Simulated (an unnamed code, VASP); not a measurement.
**ZrN (ZrN strained to the junction's net): VASP beside the unnamed code**

Wanted: the spread between two codes on one cell, functional and k mesh. The cell is generated by rule, not measured, and may not be a known phase. The structure shown is the end of the unnamed-code relaxation below.

Program: the unnamed code. Level of theory: plane waves, with VASP 6.6.1 beside it; single point at PBE with D3(BJ). Results are calculated unless marked as measured.

### 1. Set-up

It takes space group R-3m (No. 166, trigonal). Conventional cell: a = 3.097 Å, b = 3.097 Å, c = 8.165 Å, α = 90.00°, β = 90.00°, γ = 120.00°. Nearest to Zr lie 6 N at 2.25 Å. Nearest to N lie 6 Zr at 2.25 Å. Farther neighbours and most contacts between anions are not listed.

### 2. The unnamed code: relaxation, PBE with D3(BJ)

The unnamed code runs on its default PAW (the set named soft_2) files.

This run makes the geometry at which the two programs are then compared.

input.yaml reads:

```yaml
crystal:
  lattice:
    - [3.097, 0.0, 0.0]
    - [-1.5485, 2.6820806755, 0.0]
    - [0.0, 0.0, 8.2343885018]
  atoms:
    - { symbol: Zr, position: [0.0, 0.0, 0.0] }
    - { symbol: "N", position: [0.3333333333, 0.6666666667, 0.1666666667] }
    - { symbol: Zr, position: [0.6666666667, 0.3333333333, 0.3333333333] }
    - { symbol: "N", position: [0.0, 0.0, 0.5] }
    - { symbol: Zr, position: [0.3333333333, 0.6666666667, 0.6666666667] }
    - { symbol: "N", position: [0.6666666667, 0.3333333333, 0.8333333333] }
kpoints:
  mp_grid: { grid: [12, 12, 4] }
scf:
  occupations: { method: fermi_dirac, width: 0.1 }
  max_iter: 150
hamiltonian:
  xc: pbe
  dispersion: d3bj
relax:
  f_tol: 0.01
  max_steps: 40
  cell: { fix: [a, b, angles] }
```

Command:

```console
dft run input.yaml --threads 4 --pin off --max-ram 16384MiB --backend cpu --events-out ev --progress --plain --runs-dir out
```

Numbers of over 12 decimals in the logs are rounded to 6 here.

The log of the run:

```text
Engine: dft, aarch64-unknown-linux-gnu
Pseudopotentials: kind: paw
Pseudopotential: Zr, paw, valence charge 12, recommended cutoff 420 eV (normal), Zr.paw
Pseudopotential: N, paw, valence charge 5, recommended cutoff 420 eV (normal), N.paw
Functional definition: PBE
  parameter kappa = 0.804
  parameter beta = 0.066725
  exchange = pbe_x(kappa = kappa, mu = beta*pi^2/3)
  correlation = pbe_c(beta = beta)
Crystal: 6 atoms, lattice volume = 68.398 Å³
Basis set: ecut = 420 eV, 1359 PW (Γ), exchange–correlation on 48×48×120 points (8 copies of the dense FFT grid, shifted against one another)
Bands: 32, of which v1, the nominal top of the filled ones, is band 26 counted from 1 (25 counted from 0)
Symmetry: 36 space group operations
Space group: R-3m (ITA 166), of the structure as read, at distance tolerance 4.1e-5 Å
k-points: 69 of 576
Non-local potential: Zr, projectors of the file, l = 0: 3, l = 1: 2, l = 2: 2, l = 3: 2
Non-local potential: N, projectors of the file, l = 0: 2, l = 1: 2, l = 2: 1
PAW form: soft (Blöchl's): semilocal exchange-correlation on the pseudo side does not see the compensation charge
PAW one-centre angular grid: Zr, 590 points (default); XC on 64 Gauss nodes
PAW one-centre angular grid: N, 110 points (default); XC on 64 Gauss nodes
Initial density: superposition of atomic densities (neutral atoms: chi_scale 0, normalization atom), corrected by the library's trained network
Initial wavefunctions: pseudopotential atomic-orbital guess
Functional: x = pbe(κ = 0.804, μ = 0.219515), c = pbe(β = 0.066725)
SCF iter   1: F=—  HF=-13716.193807 eV  |F-HF|=—  |Δ(HF+E_count)|=         —  Δρ=2.16e-3  dr2=2.90e-3  ethr=1.77e-3  ⟨swp⟩=4.7  Hψ=8610  notcnv=0
preconditioner: auto → Kerker (q_TF=auto, 2.598 Å⁻¹)  [metal: Δε(μ)=0.031 eV  Ē_g=17.623 eV  σ=0.100 eV  W_gap=0.08  n_scr=24 (ndim 8)  ℏωp=30.1 eV  f_vac=0.000  D(μ)=1.68/eV (n_scr^D=4)]
SCF iter   2: F=—  HF=-13716.191716 eV  |F-HF|=—  |Δ(HF+E_count)|=   2.09e-3  Δρ=9.59e-4  dr2=4.47e-4  ethr=5.69e-6  ⟨swp⟩=2.0  Hψ=4454  notcnv=0
SCF iter   3: F=—  HF=-13716.191688 eV  |F-HF|=—  |Δ(HF+E_count)|=   2.82e-5  Δρ=3.78e-4  dr2=9.27e-5  ethr=8.77e-7  ⟨swp⟩=2.0  Hψ=2839  notcnv=0
SCF iter   4: F=—  HF=-13716.191693 eV  |F-HF|=—  |Δ(HF+E_count)|=   5.51e-6  Δρ=6.86e-5  dr2=2.78e-6  ethr=1.82e-7  ⟨swp⟩=2.9  Hψ=4062  notcnv=0
SCF iter   5: F=—  HF=-13716.191693 eV  |F-HF|=—  |Δ(HF+E_count)|=   3.38e-7  Δρ=1.37e-5  dr2=1.16e-7  ethr=5.45e-9  ⟨swp⟩=2.4  Hψ=3082  notcnv=0
SCF iter   6: F=-13716.191693 eV  HF=-13716.191693 eV  |F-HF|=2.47e-9  |Δ(HF+E_count)|=  7.53e-10  Δρ=3.72e-6  dr2=5.88e-9  ethr=1.96e-10  ⟨swp⟩=4.0  Hψ=6940  notcnv=0
SCF 1 converged in 6 iterations: F = -13716.191693 eV  dr2 = 5.88e-9
  greatest PAW one-centre occupation: 0.996 electrons in one spin orbital (limit 2), on the Zr atom at site 4 (counted from 0), in its partial waves of l = 0
relax step   1: F+E_penalty+E_count = -13716.19169314 eV  Δ(F+E_penalty+E_count) = +0.000e0 eV  max|allowed force component| = 3.204e-27 eV/Å  Δτ_max = 0.0000 Å  P = +10.918 GPa  Ω = 68.398 Å³  fix = [a, b, alpha, beta, gamma]  reactions: a +18.498, b +18.498 GPa  (6 SCF iters, dr2 threshold 1.00e-7 eV, accepted)
[...]
relax step   2: F+E_penalty+E_count = -13716.19686256 eV  Δ(F+E_penalty+E_count) = -5.169e-3 eV  max|allowed force component| = 1.655e-27 eV/Å  Δτ_max = 0.0000 Å  P = +15.716 GPa  Ω = 67.382 Å³  energy of the carried Pulay correction = +2.405e-3 eV  fix = [a, b, alpha, beta, gamma]  reactions: a +21.857, b +21.857 GPa  (5 SCF iters, dr2 threshold 6.00e-7 eV, accepted)
[...]
relax step   3: F+E_penalty+E_count = -13716.20056978 eV  Δ(F+E_penalty+E_count) = -3.707e-3 eV  max|allowed force component| = 2.830e-26 eV/Å  Δτ_max = 0.0000 Å  P = +13.523 GPa  Ω = 67.836 Å³  energy of the carried Pulay correction = +1.324e-3 eV  fix = [a, b, alpha, beta, gamma]  reactions: a +20.306, b +20.306 GPa  (4 SCF iters, dr2 threshold 6.00e-7 eV, accepted)
[...]
relax step   4: F+E_penalty+E_count = -13716.19943212 eV  Δ(F+E_penalty+E_count) = +1.138e-3 eV  max|allowed force component| = 3.277e-28 eV/Å  Δτ_max = 0.0000 Å  P = +13.496 GPa  Ω = 67.836 Å³  fix = [a, b, alpha, beta, gamma]  reactions: a +20.291, b +20.291 GPa  stress off target by 9.47e-2 GPa on what of the cell is left free  SCF on the basis re-selected at this cell (its energy is not comparable with the rows above)  (5 SCF iters)
[...]
relax step   5: F+E_penalty+E_count = -13716.19946520 eV  Δ(F+E_penalty+E_count) = -3.308e-5 eV  max|allowed force component| = 8.067e-27 eV/Å  Δτ_max = 0.0000 Å  P = +13.554 GPa  Ω = 67.824 Å³  energy of the carried Pulay correction = +2.938e-5 eV  fix = [a, b, alpha, beta, gamma]  reactions: a +20.332, b +20.332 GPa  (3 SCF iters, dr2 threshold 2.24e-8 eV, accepted)
[...]
relax step   6: F+E_penalty+E_count = -13716.19944137 eV  Δ(F+E_penalty+E_count) = +2.384e-5 eV  max|allowed force component| = 1.187e-27 eV/Å  Δτ_max = 0.0000 Å  P = +13.554 GPa  Ω = 67.824 Å³  fix = [a, b, alpha, beta, gamma]  reactions: a +20.332, b +20.332 GPa  stress off target by 1.85e-3 GPa on what of the cell is left free  SCF on the basis re-selected at this cell (its energy is not comparable with the rows above)  (4 SCF iters)
basis re-selected at this cell: Δ(F+E_penalty+E_count) = +2.384e-5 eV, ΔP = -0.000 GPa vs the last step (what re-selecting the basis moved, of the pressure what is left beyond the Pulay correction that the steps carried, after the strain that the cell walked since its last selection, with what the two solves' SCF thresholds leave and, on support functions, any second-order correction that the steps lacked; it is no m [...]
SCF converged after 4 iterations
Free energy (F): -13716.199441 eV
Harris-Foulkes:  -13716.199441 eV  (|F-HF|=7.28e-12)
Internal energy: -13716.142611 eV  (E = F + TS)
E sigma→0 (E₀):  -13716.171026 eV
Entropy (-TS):   -0.056830 eV (-9.472 meV/atom)
Fermi energy:    18.848564 eV
--- Per-component energies (eV) ---
  E_band       = -16.270352
  E_kinetic    = 1417.332730
  E_local      = -1756.644213  (includes V_loc(G=0)·N_el)
  E_nonlocal   = 370.302719
  E_hartree    = 533.444657
  E_xc         = -677.105466
  E_vxc        = -818.036944  (∫ρ·V_xc dr)
  E_paw        = -9242.364207  (= ΣΔE_a)
  E_vpaw       = -296.114315  (= ΣTr[D̂ρ^β])
  E_aug_tail   = 0.000343  (compensation charges beyond the density's cutoff)
  E_ewald      = -4358.375710
  E_disp       = -2.733464  (pairwise vdW)
  E_smearing   = -0.056830  (= −TS)
  E_closure    = -0.000000  (closes the sum)
  Σ components = -13716.199441   (vs F -13716.199441, Δ=0.00e0)
--- Forces (eV/Å), atoms counted from 1 ---
  atom   1  Zr     0.00000000    -0.00000000     0.00000000
  atom   2  N     -0.00000000     0.00000000     0.00000000
  atom   3  Zr     0.00000000     0.00000000    -0.00000000
  atom   4  N      0.00000000     0.00000000     0.00000000
  atom   5  Zr     0.00000000     0.00000000     0.00000000
  atom   6  N     -0.00000000     0.00000000     0.00000000
  max |Σ_I F_I| component: 1.35e-27 eV/Å
--- Stress (GPa, compression-positive) ---
       20.331941       0.000000       0.000000
        0.000000      20.331941      -0.000000
        0.000000      -0.000000      -0.001852
  P = ⅓ Tr σ = 13.5540 GPa (135.540 kbar)
--- Relaxed structure (4 steps of the walk, 4 accepted, 2 SCFs on fresh bases) ---
  F+E_penalty+E_count = -13716.19944137 eV   max|allowed force component| = 1.187e-27 eV/Å   (the final SCF, on the basis selected at the relaxed cell)
  cell:  # Å, volume = 67.8240 Å³
    - [3.097000, 0, 0]
    - [-1.548500, 2.682081, 0]
    - [0, 0, 8.165268]
  atoms:
    - { symbol: Zr, position: [0, 0, 0] }
    - { symbol: N, position: [0.333333, 0.666667, 0.166667] }
    - { symbol: Zr, position: [0.666667, 0.333333, 0.333333] }
    - { symbol: N, position: [0, 0, 0.5] }
    - { symbol: Zr, position: [0.333333, 0.666667, 0.666667] }
    - { symbol: N, position: [0.666667, 0.333333, 0.833333] }
```

Wall time 9 s (4 threads of Arm Neoverse V2, shared host); peak memory 0.46 GiB.

Reading the cycles: dr2 is the Hartree energy of the density residual (eV), the measure of convergence; HF is the Harris–Foulkes estimate of the energy, which meets the free energy F at convergence.

### 3. VASP: single point, PBE with D3(BJ)

The same cell, functional, mesh and smearing now go to VASP, with its own data sets and cutoff.

Lines of VASP's logs that name or quote its potential files are left out.

INCAR reads:

```
SYSTEM = ZrN
PREC = Accurate
ENCUT = 520
EDIFF = 1E-06
NELM = 100
ISMEAR = -1
SIGMA = 0.1
LREAL = .FALSE.
ALGO = Normal
GGA = PE
IVDW = 12
NBANDS = 31
LORBIT = 11
LWAVE = .FALSE.
LCHARG = .FALSE.
KPAR = 8
ISIF = 2
```

POSCAR reads:

```
ZrN
1.0
    3.0970000000      0.0000000000      0.0000000000
   -1.5485000000      2.6820806755      0.0000000000
    0.0000000000      0.0000000000      8.1652684743
Zr N
3 3
Direct
    0.0000000000      0.0000000000      0.0000000000
    0.6666666667      0.3333333333      0.3333333333
    0.3333333333      0.6666666667      0.6666666667
    0.3333333333      0.6666666667      0.1666666667
    0.0000000000      0.0000000000      0.5000000000
    0.6666666667      0.3333333333      0.8333333333
```

KPOINTS reads:

```
Automatic mesh
0
Gamma
12 12 4
0 0 0
```

Potentials, in the order of the species: Zr_sv and N (PBE family, release 64).

Command:

```console
mpirun -np 8 vasp_std
```

The log of the run:

```text
[banner, memory and clock lines left out]
running    8 mpi-ranks, on    1 nodes
 distrk:  each k-point on    1 cores,    8 groups
 distr:  one band on    1 cores,    1 groups

 POSCAR found type information on POSCAR ZrN
 POSCAR found :  2 types and       6 ions
|                                                                             |
|           W    W    AA    RRRRR   N    N  II  N    N   GGGG   !!!           |
|           W    W   A  A   R    R  NN   N  II  NN   N  G    G  !!!           |
|           W    W  A    A  R    R  N N  N  II  N N  N  G       !!!           |
|           W WW W  AAAAAA  RRRRR   N  N N  II  N  N N  G  GGG   !            |
|           WW  WW  A    A  R   R   N   NN  II  N   NN  G    G                |
|           W    W  A    A  R    R  N    N  II  N    N   GGGG   !!!           |
|                                                                             |
|     For optimal performance we recommend to set                             |
|       NCORE = 2 up to number-of-cores-per-socket                            |
|     NCORE specifies how many cores store one orbital (NPAR=cpu/NCORE).      |
|     This setting can greatly improve the performance of VASP for DFT.       |
|     The default, NCORE=1 might be grossly inefficient on modern             |
|     multi-core architectures or massively parallel machines. Do your        |
|     Unfortunately you need to use the default for GW and RPA                |
|     calculations (for HF NCORE is supported but not extensively tested      |
|     yet).                                                                   |
|                                                                             |

 LDA part: xc-table for (Slater+PW92), standard interpolation
 POSCAR, INCAR and KPOINTS ok, starting setup
 FFT: planning ... GRIDC
 FFT: planning ... GRID_SOFT
 FFT: planning ... GRID
 WAVECAR not read
 entering main loop
       N       E                     dE             d eps       ncg     rms          rms(c)
DAV:   1     0.505951257278E+03    0.50595E+03   -0.28563E+04  4278   0.169E+03
DAV:   2    -0.293781327923E+02   -0.53533E+03   -0.52234E+03  5200   0.478E+02
DAV:   3    -0.688581532837E+02   -0.39480E+02   -0.39148E+02  6617   0.114E+02
DAV:   4    -0.709215094360E+02   -0.20634E+01   -0.20609E+01  6324   0.225E+01
DAV:   5    -0.709622014321E+02   -0.40692E-01   -0.40687E-01  5911   0.334E+00    0.429E+01
DAV:   6    -0.606262977247E+02    0.10336E+02   -0.62046E+01  4946   0.400E+01    0.188E+01
DAV:   7    -0.606489819078E+02   -0.22684E-01   -0.53060E+00  6728   0.103E+01    0.102E+01
DAV:   8    -0.606398292370E+02    0.91527E-02   -0.24161E-01  5125   0.336E+00    0.935E-01
DAV:   9    -0.606325293854E+02    0.72999E-02   -0.11078E-01  5847   0.140E+00    0.657E-01
DAV:  10    -0.606319261391E+02    0.60325E-03   -0.16997E-02  5405   0.874E-01    0.193E-01
DAV:  11    -0.606319646707E+02   -0.38532E-04   -0.79323E-04  6305   0.208E-01    0.557E-02
DAV:  12    -0.606319395306E+02    0.25140E-04   -0.57183E-05  5787   0.464E-02    0.190E-02
DAV:  13    -0.606319393101E+02    0.22057E-06   -0.31619E-06  4251   0.131E-02
   1 F= -.63364591E+02 E0= -.63336181E+02  d E =-.568192E-01
```

From OUTCAR (step 3):

```text
ion  position               nearest neighbor table
   1  0.000  0.000  0.000-   4 2.25   6 2.25   4 2.25   6 2.25   6 2.25   4 2.25   2 3.26   3 3.26
                             3 3.26   2 3.26   3 3.26   2 3.26
   2  0.667  0.333  0.333-   4 2.25   4 2.25   4 2.25   5 2.25   5 2.25   5 2.25   1 3.26   1 3.26
                             1 3.26   3 3.26   3 3.26   3 3.26
   3  0.333  0.667  0.667-   6 2.25   6 2.25   6 2.25   5 2.25   5 2.25   5 2.25   1 3.26   1 3.26
                             1 3.26   2 3.26   2 3.26   2 3.26
   4  0.333  0.667  0.167-   2 2.25   2 2.25   2 2.25   1 2.25   1 2.25   1 2.25
   5  0.000  0.000  0.500-   2 2.25   3 2.25   3 2.25   2 2.25   2 2.25   3 2.25
   6  0.667  0.333  0.833-   3 2.25   3 2.25   3 2.25   1 2.25   1 2.25   1 2.25

  LATTYP: Found a hexagonal cell.
 ALAT       =     3.0970000000
 C/A-ratio  =     2.6365090327

 Subroutine GETGRP returns: Found 12 space group operations
 (whereof 12 operations were pure point group operations)

The static configuration has the point symmetry D_3d.

 Found     69 irreducible k-points:

   k-points           NKPTS =     69   k-points in BZ     NKDIM =     69   number of bands    NBANDS=     31

   dimension x,y,z NGX =    24 NGY =   24 NGZ =   64
   dimension x,y,z NGXF=    48 NGYF=   48 NGZF=  128

   ENCUT  =  520.0 eV  38.22 Ry    6.18 a.u.   5.76  5.76 15.18*2*pi/ulx,y,z

   NELECT =      51.0000    total number of electrons

 k-points in reciprocal lattice and weights: Automatic mesh
   0.00000000  0.00000000  0.00000000       0.002
   0.08333333  0.00000000  0.00000000       0.010
   0.16666667 -0.00000000  0.00000000       0.010
   0.25000000 -0.00000000  0.00000000       0.010
   0.33333333 -0.00000000  0.00000000       0.010
   0.41666667  0.00000000  0.00000000       0.010
   0.50000000 -0.00000000  0.00000000       0.005
   0.08333333  0.08333333  0.00000000       0.010
   0.16666667  0.08333333  0.00000000       0.021
[...]
0.33333333  0.25000000  0.50000000       0.021
   0.33333333  0.33333333  0.50000000       0.003

 average (electrostatic) potential at core
       1 -71.2369       2 -71.2369       3 -71.2369       4 -56.7294       5 -56.7294
       6 -56.7294

 E-fermi :  12.7552

 k-point     1 :       0.0000    0.0000    0.0000
  band No.  band energies     occupation
    ...
     23      10.2341      2.00000
     24      10.2341      2.00000
     25      11.6343      1.99997
     26      12.6665      1.41625
     27      12.6665      1.41625
     28      14.2534      0.00000
     29      14.2534      0.00000
     30      14.6313      0.00000
     31      14.6316      0.00000

 k-point     2 :       0.0833    0.0000    0.0000
  band No.  band energies     occupation
    ...
     22       9.3709      2.00000
     23       9.6947      2.00000
     24       9.9549      2.00000
     25      11.8303      1.99981
     26      12.7082      1.23046
     27      12.9428      0.26563
     28      13.4968      0.00120
     29      14.1042      0.00000
     30      14.5334      0.00000
     31      14.9571      0.00000

 k-point     3 :       0.1667   -0.0000    0.0000
  band No.  band energies     occupation
    ...
     22       8.4241      2.00000
     23       8.9033      2.00000
     24       9.3672      2.00000
     25      12.0620      1.99805
     26      12.3719      1.95763
     27      13.0574      0.09286
     28      13.6394      0.00029
     29      14.3261      0.00000
     30      14.5304      0.00000
     31      15.6492      0.00000

 Edisp (eV)   -2.73265

  Total       8.73928     8.73928     0.13771     0.00000     0.00000     0.00000
  in kB     206.44426   206.44426     3.25302     0.00000     0.00000     0.00000
  external pressure =      138.71 kB  Pullay stress =        0.00 kB

  energy-cutoff  :      520.00
  volume of cell :       67.82
      direct lattice vectors                 reciprocal lattice vectors
     3.097000000  0.000000000  0.000000000     0.322893122  0.186422431  0.000000000
    -1.548500000  2.682080675  0.000000000     0.000000000  0.372844862  0.000000000
     0.000000000  0.000000000  8.165268474     0.000000000  0.000000000  0.122469947

 POSITION                                       TOTAL-FORCE (eV/Angst)
 -----------------------------------------------------------------------------------
      0.00000      0.00000      0.00000        -0.000000     -0.000000      0.000000
      1.54850      0.89403      2.72176         0.000000     -0.000000      0.000000
     -0.00000      1.78805      5.44351        -0.000000     -0.000000      0.000000
     -0.00000      1.78805      1.36088         0.000000      0.000000     -0.000000
      0.00000      0.00000      4.08263        -0.000000     -0.000000      0.000000
      1.54850      0.89403      6.80439        -0.000000     -0.000000      0.000000
 -----------------------------------------------------------------------------------
    total drift:                                0.000000      0.000000     -0.000000

  FREE ENERGIE OF THE ION-ELECTRON SYSTEM (eV)
  ---------------------------------------------------
  free  energy   TOTEN  =       -63.3645909640 eV

  energy  without entropy=      -63.3077717222  energy(sigma->0) =      -63.33618134

 total charge
# of ion       s       p       d       tot
------------------------------------------
    1        2.175   6.049   1.760   9.983
    2        2.175   6.049   1.760   9.983
    3        2.175   6.049   1.760   9.983
    4        1.248   2.515   0.000   3.763
    5        1.248   2.515   0.000   3.763
    6        1.248   2.515   0.000   3.763
--------------------------------------------------
tot         10.269  25.691   5.279  41.238

[... 3 further parts left out ...]
```

This run has no spin polarisation. Its electron count is odd, so without a moment it is a metal by construction.

### 4. Comparison

Known differences besides the potentials themselves: the cutoff is 420 eV in the unnamed code and 520 eV in VASP; VASP leaves aspherical gradient terms in its spheres out (LASPH is not set), the unnamed code keeps them; the unnamed code's pressure holds a Pulay correction, VASP's none. Total energies have different zeros and are not compared.

The two programs side by side:

```tsv
quantity	unnamed code	VASP	difference
pressure (GPa)	13.55	13.87	-0.32
```

### 5. Further runs

Further runs change the set-up of one program: the unnamed code's method, potentials or start, or VASP's data sets, cutoff or form of LDA. The table gives the unnamed code less VASP for each quantity, since a change that brings one quantity closer may part another.

```tsv
run	pressure (GPa)
as above	-0.32
VASP with the data sets Zr_sv_GW and N_GW and a cutoff of 680 eV	0.11
VASP with the data sets Zr_sv and N_h and a cutoff of 1210 eV	-0.33
```

### 6. Outcome

```
difference in pressure (single point, PBE with D3(BJ)) : -0.32 GPa
```

**Reading.** The difference in pressure is -0.32 GPa (single point, PBE with D3(BJ)), within the 1 GPa picked in this series as the mark of a large difference. Single point, PBE with D3(BJ), VASP with the data sets Zr_sv_GW and N_GW and a cutoff of 680 eV: the difference in pressure goes from -0.32 to 0.11 GPa. How closely two codes agree says nothing of how well the functional describes the real material.

[Lines on the potential files, build, host, timing and source positions are cut from VASP's logs without a mark.]

[Logs are printed without paths, hosts, clocks, repeated set-up lines and the standing remarks that a program may print on its own settings, such as how far it seeks lower states.]

[Hosts, paths, dates, database ids (printed as entryN), source tags and the programs' standing remarks are cut or masked in the printed files.]
